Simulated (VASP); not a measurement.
Consider the following.

```
CELL_PARAMETERS angstrom
      1.37757    -2.38602     0.00000
      1.37757     2.38602     0.00000
      0.00000     0.00000     4.34116
ATOMIC_POSITIONS crystal
  Os 0.36055 0.69389 0.25000
  Os 0.66667 0.33333 0.75000
```

Calculation: PBE GGA, VASP's PBE PAW potentials (set 64) (plane waves; VASP 6.6.1). Settings: 480 eV cut-off, 14×14×8 Γ-centred mesh, first-order Methfessel-Paxton smearing of 0.10 eV, potentials Os.

Q: Which forces act on the atoms, in eV/Å?

A: 
```tsv
atom	Fx	Fy	Fz
Os1	-0.602	0.015	0.000
Os2	0.602	-0.015	0.000
```

Q: Give the stress tensor in GPa (positive for a compressed cell).

A: 
```
0.35  1.53  0.00
1.53  0.29  0.00
0.00  0.00  0.69
```
The pressure is its mean diagonal, 0.45 GPa.

The compound is Os in the hcp structure. This cell was strained or had an atom moved on purpose.
